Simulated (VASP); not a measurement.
Level of theory: PBE GGA, VASP's PBE PAW potentials (set 64) (plane waves; VASP 6.6.1).

VASP ran on this input.

File KPOINTS:
```
Automatic mesh
0
Gamma
7 7 7
0 0 0
```

### POSCAR
```
AlSb
1
    0.0000000000     3.0700000000     3.0700000000
    3.0700000000     0.0000000000     3.0700000000
    3.0700000000     3.0700000000     0.0000000000
Al Sb
1 1
Direct
  0.0000000000   0.0000000000   0.0000000000
  0.2500000000   0.2500000000   0.2500000000
```

**INCAR**
```
# general
SYSTEM   =  AlSb
PREC     =  Accurate
ENCUT    =  400
LREAL    =  .FALSE.
LASPH    =  .TRUE.

# electronic loop
EDIFF    =  1E-6
NELM     =  100
ALGO     =  Normal
LMAXMIX  =  4

# smearing
ISMEAR   =  0
SIGMA    =  0.05

# functional
GGA      =  PE

# ions
ISIF     =  2

# output
LWAVE    =  .FALSE.
LCHARG   =  .FALSE.
```

POTCAR, in this order: Al Sb (PBE.64 set). Program: vasp_std.

Task: Predict the energy per atom (σ→0), pressure.

Result: 
```
Item                            Value
---------------------  --------------
energy per atom (σ→0)  -4.095 eV/atom
pressure                    24.4 kbar
```

File OSZICAR:
```
...
DAV:   6    -0.820939000092E+01    0.64710E-01   -0.87441E-02   352   0.144E+00    0.216E+00
DAV:   7    -0.818858903385E+01    0.20801E-01   -0.91352E-02   368   0.164E+00    0.403E-01
DAV:   8    -0.818938295337E+01   -0.79392E-03   -0.62934E-03   344   0.467E-01    0.102E-01
DAV:   9    -0.818969922318E+01   -0.31627E-03   -0.58558E-04   400   0.161E-01    0.344E-02
DAV:  10    -0.818971294451E+01   -0.13721E-04   -0.22500E-05   448   0.280E-02    0.188E-02
DAV:  11    -0.818973955947E+01   -0.26615E-04   -0.50377E-05   352   0.476E-02    0.226E-03
DAV:  12    -0.818973991628E+01   -0.35681E-06   -0.37976E-07   416   0.480E-03
   1 F= -.81897399E+01 E0= -.81897399E+01  d E =-.360406E-13
```

The compound is AlSb in the zinc blende structure. The cell was not relaxed at this level.
